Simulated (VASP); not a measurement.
NiO (rock salt, AFM-II order): the band gap from VASP (plane waves, PAW) at several levels of theory. Gaps are without spin-orbit coupling. Each level names its cell: its own relaxed one, PBE's, or the starting one. A gap is the smallest over the k-mesh and a band path; hybrids may have named points in place of the path, and GW has the mesh alone. mBJ is a potential without an energy functional, so only the levels count.

```
level                   band gap (eV)
----------------------  -------------
LDA (own cell)                   0.38
PBE (own cell)                   0.93
PBE+U (own cell)                 3.38
PBEsol (own cell)                0.72
PBE-D3(BJ) (own cell)            0.93
PBE-D4 (own cell)                0.93
rev-vdW-DF2 (own cell)           0.76
r2SCAN (own cell)                2.31
mBJ (TB09) (PBE cell)            4.44
```

The cell of the LDA (own cell) run:

```cif
data_Ni2O2
_chemical_formula_sum 'Ni2 O2'
_space_group_name_H-M_alt 'P 1'
_space_group_IT_number 1
_cell_length_a 4.96119
_cell_length_b 4.96119
_cell_length_c 4.96119
_cell_angle_alpha 33.701
_cell_angle_beta 33.701
_cell_angle_gamma 33.701
loop_
_space_group_symop_operation_xyz
  'x, y, z'
loop_
_atom_site_label
_atom_site_type_symbol
_atom_site_fract_x
_atom_site_fract_y
_atom_site_fract_z
_atom_site_occupancy
Ni1 Ni 0.00000 0.00000 0.00000 1
Ni2 Ni 0.50000 0.50000 0.50000 1
O1 O 0.25000 0.25000 0.25000 1
O2 O 0.75000 0.75000 0.75000 1
```
Starting moments (μB, in the order of the record's atoms Ni Ni O O): 1.1 -1.1 0.0 0.0.

Only levels that ran to the end are used. Left out are those held back, those with too coarse a band path, GW runs whose mesh misses a band edge, hybrids' fits of cells that aren't cubic and levels without matching references; a question may draw on a part of the rest.

The compound is NiO in the rock salt, AFM-II order structure.
